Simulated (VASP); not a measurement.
VASP runs on Pb (space group Fm-3m) share one base input (PBE GGA, plane waves, VASP's PBE PAW potentials (set 64)) and change the settings named in each case.

**KPOINTS**
```
Automatic mesh
0
Gamma
8 8 8
0 0 0
```

POSCAR:
```
Pb
1
    0.0000000000     2.5197030000     2.5197030000
    2.5197030000     0.0000000000     2.5197030000
    2.5197030000     2.5197030000     0.0000000000
Pb
1
Direct
  0.0000000000   0.0000000000   0.0000000000
```

**INCAR**
```
! general
SYSTEM  = Pb
PREC    = Accurate
ENCUT   = 300
LREAL   = .False.
LASPH   = .True.

! electronic loop
EDIFF   = 1E-6
NELM    = 100
ALGO    = Normal
LMAXMIX = 4

! smearing
ISMEAR  = -1
SIGMA   = 0.1

! functional
GGA     = PE

! ions
ISIF    = 2

! output
LWAVE   = .False.
LCHARG  = .False.
```

POTCAR, in this order: Pb_d (PBE.64 set). Program: vasp_std.

| change | E(σ→0) (eV/atom) | pressure (GPa) | −TS (eV) |
|---|---|---|---|
| base run | -3.5783 | -0.62 | -0.0133 |
| GGA = PS | -3.9995 | -3.19 | -0.0133 |
| GGA_COMPAT = .FALSE., LNONCOLLINEAR = .TRUE., LSORBIT = .TRUE., MAGMOM = 0.0 0.0 0.0, program vasp_ncl | -4.1161 | -0.58 | -0.0120 |
| KPOINTS 6×6×6 Γ-centred mesh | -3.4723 | 0.43 | -0.0385 |
 Energies of different potentials or functionals have different zeros.  Unless said otherwise, spin-orbit coupling is left out, though it shifts the bands of the heavy elements here. At 300 eV the pressure can carry a Pulay error. Energy and pressure still move strongly between the 6×6×6 and 8×8×8 meshes, and the pressure changes sign, so the base mesh isn't shown to be converged and small pressures here aren't settled.

Left out are runs that ran out of time, are held back, or changed the cell or the kind of run, fixed moments of cells without a moment, rows past the twelfth, gaps on odd meshes, pressures of charged cells and columns that move by less than the noise.

The structure comes from a computed database's Pb entry; how it stands against other phases isn't given here. The cell was not relaxed at this level, its lattice was scaled by up to 2.5 %.
